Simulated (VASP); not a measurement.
Level of theory: LDA (Ceperley-Alder, Perdew-Zunger), VASP's LDA PAW potentials (set 64) (plane waves; VASP).

VASP input:

### KPOINTS
```
Automatic mesh
0
Gamma
5 7 7
0 0 0
```

POSCAR:
```
BAs
1
    4.6430343161     0.0000000000     0.0000000000
    0.0000000000     3.2883902034     0.0000000000
    0.0000000000     0.0000000000     3.3768098815
B As
2 2
Direct
  0.0014977660   0.0000000000   0.0000000000
  0.5014977660   0.5000000000   0.5000000000
  0.2485022340   0.0000000000   0.5000000000
  0.7485022340   0.5000000000   0.0000000000
```

### INCAR
```
# general
SYSTEM              = BAs
PREC                = Accurate
ENCUT               = 620   # plane-wave cut-off (eV)
LREAL               = .FALSE.   # projection in real space or not
LASPH               = .TRUE.

# electronic loop
EDIFF               = 1E-6   # SCF stop (eV)
NELM                = 100   # most electronic steps
ALGO                = Normal   # blocked Davidson
LMAXMIX             = 4   # l cut-off of mixed one-centre charges

# smearing
ISMEAR              = 0
SIGMA               = 0.05

# ions
IBRION              = 2
NSW                 = 30
ISIF                = 3   # ions, shape and volume
EDIFFG              = -0.01   # ionic stop

# output
LWAVE               = .FALSE.
LCHARG              = .FALSE.

# other
LATTICE_CONSTRAINTS = .FALSE. .FALSE. .TRUE.
```

POTCAR, in this order: B As (LDA.64 set). Program: vasp_std.

Output of the run:

OSZICAR:
```
       N       E                     dE             d eps       ncg     rms          rms(c)
DAV:   1     0.504271153955E+02    0.50427E+02   -0.78883E+03  1152   0.136E+03
DAV:   2    -0.240349290752E+02   -0.74462E+02   -0.68910E+02  1640   0.189E+02
DAV:   3    -0.274535544520E+02   -0.34186E+01   -0.33901E+01  1476   0.426E+01
DAV:   4    -0.274937450578E+02   -0.40191E-01   -0.40107E-01  1468   0.450E+00
DAV:   5    -0.274944596135E+02   -0.71456E-03   -0.71408E-03  1440   0.500E-01    0.771E+00
DAV:   6    -0.260156752945E+02    0.14788E+01   -0.28623E+00  1380   0.104E+01    0.370E+00
DAV:   7    -0.258274496203E+02    0.18823E+00   -0.47135E-01  1620   0.431E+00    0.125E+00
DAV:   8    -0.257992180879E+02    0.28232E-01   -0.43320E-02  1412   0.145E+00    0.197E-01
DAV:   9    -0.257990373168E+02    0.18077E-03   -0.19228E-03  1432   0.339E-01    0.757E-02
DAV:  10    -0.257990456980E+02   -0.83812E-05   -0.36390E-04  1404   0.111E-01    0.304E-02
DAV:  11    -0.257990395596E+02    0.61384E-05   -0.33766E-05  1488   0.452E-02    0.174E-02
DAV:  12    -0.257990392606E+02    0.29899E-06   -0.30501E-06  1312   0.110E-02
   1 F= -.25799039E+02 E0= -.25799039E+02  d E =-.257990E+02
       N       E                     dE             d eps       ncg     rms          rms(c)
DAV:   1    -0.257990511450E+02   -0.11585E-04   -0.73027E-04  1412   0.207E-01    0.162E-02
DAV:   2    -0.257990450587E+02    0.60863E-05   -0.34535E-05  1356   0.460E-02    0.961E-03
DAV:   3    -0.257990411160E+02    0.39428E-05   -0.81538E-06  1452   0.206E-02    0.184E-03
DAV:   4    -0.257990411085E+02    0.74342E-08   -0.79064E-07   748   0.663E-03
   2 F= -.25799041E+02 E0= -.25799041E+02  d E =-.184795E-05
```

### OUTCAR
```
------------------------ aborting loop because EDIFF is reached ----------------------------------------
  FORCE on cell =-STRESS in cart. coord.  units (eV):
  Direction    XX          YY          ZZ          XY          YZ          ZX
  --------------------------------------------------------------------------------------
  Total        2.3384135      2.7960764     -0.0268379      0.0000000      0.0000000      0.0000000
  in kB       72.6314329     86.8465032     -0.8335901      0.0000000      0.0000000      0.0000000
  external PRESSURE =      52.8814487 kB  Pullay stress =       0.0000000 kB
  volume of cell :       51.58
      direct lattice vectors                 reciprocal lattice vectors
     4.643034316  0.000000000  0.000000000     0.215376397  0.000000000  0.000000000
     0.000000000  3.288390203  0.000000000     0.000000000  0.304100164  0.000000000
     0.000000000  0.000000000  3.378485340     0.000000000  0.000000000  0.295990629
  FREE ENERGIE OF THE ION-ELECTRON SYSTEM (eV)
  ---------------------------------------------------
  free  energy   TOTEN  =       -25.7990411085 eV

  energy  without entropy=      -25.7990411085  energy(sigma->0) =      -25.79904111

 reached required accuracy - stopping structural energy minimisation
```
(Selected blocks of OUTCAR.)

CONTCAR:
```
BAs
   1.00000000000000
     4.6430343160999996    0.0000000000000000    0.0000000000000000
     0.0000000000000000    3.2883902034000001    0.0000000000000000
     0.0000000000000000    0.0000000000000000    3.3784853404125976
  B               As
     2     2
Direct
     0.0014515875968919    0.0000000000000000    1.0000000000000000
     0.5014515875968919    0.5000000000000000    0.5000000000000000
     0.2485484124031081    0.0000000000000000    0.5000000000000000
     0.7485484124031081    0.5000000000000000    0.0000000000000000
```

OUTCAR:
```
 val. band max:        6.8822268103   @ k =   0.0000   0.0000   0.0000

 cond. band min:       7.6632947754   @ k =   0.2000   0.0000   0.0000


 Fermi energy:         7.1086553602

 k-point     1 :       0.0000    0.0000    0.0000
  band No.  band energies     occupation
      1      -9.0945      2.00000
      2      -4.5829      2.00000
      3      -1.8564      2.00000
      4       2.1684      2.00000
      5       2.6098      2.00000
      6       6.6249      2.00000
      7       6.8711      2.00000
      8       6.8822      2.00000
      9       7.6870      0.00000
     10       8.2990      0.00000
     11       9.9466      0.00000
     12       9.9994      0.00000

 k-point     2 :       0.2000    0.0000    0.0000
  band No.  band energies     occupation
      1      -8.8604      2.00000
      2      -5.6087      2.00000
      3      -0.5554      2.00000
      4       2.4121      2.00000
      5       2.8486      2.00000
      6       5.6934      2.00000
      7       5.9288      2.00000
      8       6.0162      2.00000
      9       7.6633      0.00000
     10       8.9286      0.00000
     11       9.4797      0.00000
     12      11.1269      0.00000

 k-point     3 :       0.4000    0.0000    0.0000
  band No.  band energies     occupation
      1      -8.1661      2.00000
      2      -7.0445      2.00000
      3       1.6567      2.00000
      4       3.1305      2.00000
      5       3.5507      2.00000
      6       3.9320      2.00000
      7       4.2751      2.00000
      8       4.6619      2.00000
      9       7.9596      0.00000
     10       8.6246      0.00000
     11      10.4149      0.00000
     12      12.3399      0.00000

 k-point     4 :       0.0000    0.1429    0.0000
  band No.  band energies     occupation
      1      -8.8548      2.00000
      2      -4.5217      2.00000
      3      -1.7050      2.00000
      4       1.4694      2.00000
      5       2.3845      2.00000
      6       5.3504      2.00000
...
```

The compound is BAs in the zinc blende structure. This cell is a film held at an in-plane strain of -2 % and -2 %. Symmetry was kept, so distortions that lower it aren't found.
